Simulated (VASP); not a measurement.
Method: PBEsol GGA, VASP's PBE PAW potentials (set 64) (plane waves; VASP 6.6.1).

A VASP calculation is set up with these files.

### KPOINTS
```
Automatic mesh
0
Gamma
7 7 1
0 0 0
```

**INCAR**
```
! general
SYSTEM  = MoSe2
PREC    = Accurate
ENCUT   = 400
LREAL   = .False.
LASPH   = .True.

! electronic loop
EDIFF   = 1E-6
NELM    = 100
ALGO    = Normal
LMAXMIX = 4

! smearing
ISMEAR  = 0
SIGMA   = 0.05

! functional
GGA     = PS

! ions
IBRION  = 2
NSW     = 60
ISIF    = 3
EDIFFG  = -0.02

! output
LWAVE   = .False.
LCHARG  = .False.
```

File POSCAR:
```
MoSe2
1
    3.2630470694     0.0000000000    -0.0000000000
   -1.6315235347     2.8258813455    -0.0000000000
   -0.0000000000    -0.0000000000    22.0247292104
Mo Se
2 4
Direct
  0.6666670000   0.3333330000   0.1472091383
  0.3333330000   0.6666670000   0.8527908617
  0.3333330000   0.6666670000   0.2228999350
  0.6666670000   0.3333330000   0.7771000650
  0.6666670000   0.3333330000   0.9285430110
  0.3333330000   0.6666670000   0.0714569890
```

POTCAR, in this order: Mo_sv Se (PBE.64 set). Program: vasp_std.

Output

OUTCAR:
```
 ion  position               nearest neighbor table
   1  0.667  0.333  0.147-   3 2.52   3 2.52   3 2.52   6 2.52   6 2.52   6 2.52
   2  0.333  0.667  0.853-   4 2.52   4 2.52   4 2.52   5 2.52   5 2.52   5 2.52
   3  0.333  0.667  0.223-   1 2.52   1 2.52   1 2.52
   4  0.667  0.333  0.777-   2 2.52   2 2.52   2 2.52
   5  0.667  0.333  0.929-   2 2.52   2 2.52   2 2.52
   6  0.333  0.667  0.071-   1 2.52   1 2.52   1 2.52
  LATTYP: Found a hexagonal cell.
 ALAT       =     3.2630470694
 C/A-ratio  =     6.7497430291
 Subroutine PRICEL returns:
 Original cell was already a primitive cell.
 Subroutine GETGRP returns: Found 12 space group operations
The static configuration has the point symmetry D_3d.
The dynamic configuration has the point symmetry D_3d.
 Subroutine INISYM returns: Found 12 space group operations
 Subroutine IBZKPT returns following result:
 Found      8 irreducible k-points:

 Following reciprocal coordinates:
            Coordinates               Weight
  0.000000  0.000000  0.000000      1.000000
  0.142857 -0.000000  0.000000      6.000000
  0.285714 -0.000000  0.000000      6.000000
  0.428571 -0.000000  0.000000      6.000000
  0.142857  0.142857  0.000000      6.000000
  0.285714  0.142857  0.000000     12.000000
  0.428571  0.142857  0.000000      6.000000
  0.285714  0.285714  0.000000      6.000000
   k-points           NKPTS =      8   k-points in BZ     NKDIM =      8   number of bands    NBANDS=     31
   number of dos      NEDOS =    301   number of ions     NIONS =      6
   total plane-waves  NPLWV =  82944
   dimension x,y,z NGX =    24 NGY =   24 NGZ =  144
   dimension x,y,z NGXF=    48 NGYF=   48 NGZF=  288
   ions per type =               2   4
   PREC   = accura    normal or accurate (medium, high low for compatibility)
   ISTART =      0    job   : 0-new  1-cont  2-samecut
   ICHARG =      2    charge: 1-file 2-atom 10-const
   ISPIN  =      1    spin polarized calculation?
   LNONCOLLINEAR =      F non collinear calculations
...
```

### OSZICAR
```
       N       E                     dE             d eps       ncg     rms          rms(c)
DAV:   1     0.373341934915E+03    0.37334E+03   -0.25026E+04   632   0.119E+03
DAV:   2    -0.228078724479E+02   -0.39615E+03   -0.38934E+03   665   0.314E+02
DAV:   3    -0.446810724680E+02   -0.21873E+02   -0.21721E+02   609   0.677E+01
DAV:   4    -0.453337955683E+02   -0.65272E+00   -0.65067E+00   664   0.110E+01
DAV:   5    -0.453500461792E+02   -0.16251E-01   -0.16243E-01   620   0.166E+00    0.275E+01
DAV:   6    -0.439500201293E+02    0.14000E+01   -0.15413E+01   541   0.205E+01    0.760E+00
DAV:   7    -0.436519957352E+02    0.29802E+00   -0.10235E+01   549   0.146E+01    0.727E+00
DAV:   8    -0.432221307316E+02    0.42987E+00   -0.18729E+00   660   0.703E+00    0.175E+00
DAV:   9    -0.432263034831E+02   -0.41728E-02   -0.19961E-01   667   0.200E+00    0.111E+00
DAV:  10    -0.432181536108E+02    0.81499E-02   -0.44296E-02   674   0.117E+00    0.160E-01
DAV:  11    -0.432176914633E+02    0.46215E-03   -0.15280E-03   574   0.212E-01    0.625E-02
DAV:  12    -0.432173209520E+02    0.37051E-03   -0.38094E-04   595   0.921E-02    0.278E-02
DAV:  13    -0.432170211140E+02    0.29984E-03   -0.47943E-04   590   0.904E-02    0.322E-02
DAV:  14    -0.432171874570E+02   -0.16634E-03   -0.15225E-04   673   0.607E-02    0.107E-02
DAV:  15    -0.432173063543E+02   -0.11890E-03   -0.28123E-05   523   0.210E-02    0.127E-02
DAV:  16    -0.432174533238E+02   -0.14697E-03   -0.78639E-06   530   0.109E-02    0.497E-03
DAV:  17    -0.432175660582E+02   -0.11273E-03   -0.48936E-06   522   0.799E-03    0.368E-03
DAV:  18    -0.432176192669E+02   -0.53209E-04   -0.11785E-06   443   0.451E-03    0.220E-03
DAV:  19    -0.432176452341E+02   -0.25967E-04   -0.84769E-07   436   0.273E-03    0.486E-04
DAV:  20    -0.432176490843E+02   -0.38502E-05   -0.10339E-07   374   0.103E-03    0.446E-04
DAV:  21    -0.432176504650E+02   -0.13808E-05   -0.70181E-08   346   0.974E-04    0.717E-05
DAV:  22    -0.432176506633E+02   -0.19826E-06   -0.19386E-08   360   0.391E-04
   1 F= -.43217651E+02 E0= -.43217651E+02  d E =-.432177E+02
       N       E                     dE             d eps       ncg     rms          rms(c)
DAV:   1    -0.432242121253E+02   -0.65617E-02   -0.22432E-01   503   0.360E+00    0.819E-01
DAV:   2    -0.432192163557E+02    0.49958E-02   -0.28660E-02   567   0.112E+00    0.186E-01
DAV:   3    -0.432181418630E+02    0.10745E-02   -0.85873E-03   599   0.376E-01    0.137E-01
DAV:   4    -0.432178104956E+02    0.33137E-03   -0.18609E-03   602   0.245E-01    0.502E-02
DAV:   5    -0.432178019372E+02    0.85585E-05   -0.17328E-04   595   0.779E-02    0.580E-02
DAV:   6    -0.432177943781E+02    0.75591E-05   -0.42045E-05   623   0.367E-02    0.841E-03
DAV:   7    -0.432177937416E+02    0.63645E-06   -0.63963E-06   594   0.156E-02
   2 F= -.43217794E+02 E0= -.43217794E+02  d E =-.143078E-03
       N       E                     dE             d eps       ncg     rms          rms(c)
DAV:   1    -0.432190176547E+02   -0.12233E-02   -0.38237E-02   503   0.149E+00    0.342E-01
DAV:   2    -0.432181620381E+02    0.85562E-03   -0.48209E-03   567   0.459E-01    0.766E-02
DAV:   3    -0.432179839260E+02    0.17811E-03   -0.14226E-03   599   0.153E-01    0.555E-02
DAV:   4    -0.432179290418E+02    0.54884E-04   -0.31326E-04   609   0.100E-01    0.214E-02
DAV:   5    -0.432179299296E+02   -0.88785E-06   -0.29056E-05   595   0.321E-02    0.242E-02
DAV:   6    -0.432179315831E+02   -0.16534E-05   -0.71215E-06   534   0.152E-02    0.345E-03
DAV:   7    -0.432179313593E+02    0.22373E-06   -0.11690E-06   304   0.692E-03
   3 F= -.43217931E+02 E0= -.43217931E+02  d E =-.280696E-03
       N       E                     dE             d eps       ncg     rms          rms(c)
DAV:   1    -0.432191757773E+02   -0.12442E-02   -0.44299E-02   512   0.147E+00    0.203E-01
DAV:   2    -0.432183366217E+02    0.83916E-03   -0.64442E-03   608   0.421E-01    0.114E-01
DAV:   3    -0.432180819839E+02    0.25464E-03   -0.13958E-03   571   0.183E-01    0.534E-02
DAV:   4    -0.432179955573E+02    0.86427E-04   -0.33021E-04   596   0.921E-02    0.255E-02
DAV:   5    -0.432179935591E+02    0.19981E-05   -0.16994E-05   557   0.193E-02    0.146E-02
DAV:   6    -0.432179917122E+02    0.18469E-05   -0.89605E-06   580   0.153E-02    0.342E-03
DAV:   7    -0.432179930712E+02   -0.13590E-05   -0.21053E-06   446   0.717E-03    0.277E-03
DAV:   8    -0.432179949870E+02   -0.19158E-05   -0.37781E-07   311   0.303E-03    0.164E-03
DAV:   9    -0.432179993893E+02   -0.44023E-05   -0.10107E-06   393   0.370E-03    0.131E-03
DAV:  10    -0.432180016905E+02   -0.23012E-05   -0.21328E-07   347   0.167E-03    0.716E-04
DAV:  11    -0.432180047501E+02   -0.30596E-05   -0.43588E-07   385   0.159E-03    0.354E-04
DAV:  12    -0.432180063016E+02   -0.15515E-05   -0.18757E-07   362   0.969E-04    0.314E-04
DAV:  13    -0.432180072282E+02   -0.92657E-06   -0.93112E-08   339   0.735E-04
   4 F= -.43218007E+02 E0= -.43218007E+02  d E =-.758689E-04
       N       E                     dE             d eps       ncg     rms          rms(c)
DAV:   1    -0.432181537377E+02   -0.14744E-03   -0.46640E-03   512   0.477E-01    0.661E-02
DAV:   2    -0.432180661444E+02    0.87593E-04   -0.68550E-04   609   0.137E-01    0.373E-02
DAV:   3    -0.432180384120E+02    0.27732E-04   -0.14846E-04   571   0.595E-02    0.174E-02
DAV:   4    -0.432180293841E+02    0.90280E-05   -0.34779E-05   589   0.300E-02    0.833E-03
DAV:   5    -0.432180291387E+02    0.24540E-06   -0.15938E-06   405   0.627E-03
   5 F= -.43218029E+02 E0= -.43218029E+02  d E =-.977793E-04
       N       E                     dE             d eps       ncg     rms          rms(c)
DAV:   1    -0.432180307024E+02   -0.13183E-05   -0.83353E-05   496   0.643E-02    0.902E-03
DAV:   2    -0.432180286709E+02    0.20315E-05   -0.12980E-05   646   0.184E-02    0.546E-03
DAV:   3    -0.432180278674E+02    0.80344E-06   -0.28426E-06   398   0.831E-03
   6 F= -.43218028E+02 E0= -.43218028E+02  d E =-.965081E-04
       N       E                     dE             d eps       ncg     rms          rms(c)
DAV:   1    -0.432181204552E+02   -0.91784E-04   -0.43592E-03   512   0.462E-01    0.649E-02
DAV:   2    -0.432180361204E+02    0.84335E-04   -0.66437E-04   623   0.135E-01    0.366E-02
DAV:   3    -0.432180087030E+02    0.27417E-04   -0.14507E-04   572   0.586E-02    0.171E-02
DAV:   4    -0.432179991973E+02    0.95057E-05   -0.33668E-05   596   0.294E-02    0.819E-03
DAV:   5    -0.432179986478E+02    0.54949E-06   -0.15538E-06   391   0.624E-03
   7 F= -.43217999E+02 E0= -.43217999E+02  d E =-.672884E-04
```

**OUTCAR**
```
------------------------ aborting loop because EDIFF is reached ----------------------------------------
  FORCE on cell =-STRESS in cart. coord.  units (eV):
  Direction    XX          YY          ZZ          XY          YZ          ZX
  --------------------------------------------------------------------------------------
  Total        0.0053920      0.0053920     -0.0737739      0.0000000      0.0000000      0.0000000
  in kB        0.0424551      0.0424551     -0.5808790      0.0000000      0.0000000      0.0000000
  external PRESSURE =      -0.1653230 kB  Pullay stress =       0.0000000 kB
  volume of cell :      203.48
      direct lattice vectors                 reciprocal lattice vectors
     3.267129030 -0.000000000 -0.000000000     0.306079127  0.176714886  0.000000000
    -1.633564515  2.829416426  0.000000000     0.000000000  0.353429771  0.000000000
     0.000000000  0.000000000 22.012240305     0.000000000  0.000000000  0.045429270
  FREE ENERGIE OF THE ION-ELECTRON SYSTEM (eV)
  ---------------------------------------------------
  free  energy   TOTEN  =       -43.2179986478 eV

  energy  without entropy=      -43.2179986478  energy(sigma->0) =      -43.21799865

 reached required accuracy - stopping structural energy minimisation
```
(Selected blocks of OUTCAR.)

**CONTCAR**
```
MoSe2
   1.00000000000000
     3.2671290301539067   -0.0000000000000000   -0.0000000000000000
    -1.6335645150769533    2.8294164260453547    0.0000000000000000
     0.0000000000000000    0.0000000000000000   22.0122403051002387
  Mo              Se
     2     4
Direct
     0.6666669999999968    0.3333330000000032    0.1472527829075548
     0.3333330000000032    0.6666669999999968    0.8527472170924452
     0.3333330000000032    0.6666669999999968    0.2229046133985712
     0.6666669999999968    0.3333330000000032    0.7770953866014287
     0.6666669999999968    0.3333330000000032    0.9285425705318024
     0.3333330000000032    0.6666669999999968    0.0714574294681975
```

The cell holds a wide vacuum, so values per volume refer to the whole cell.

The cell is a sheet with vacuum, built from a database entry that may be metastable or hypothetical.
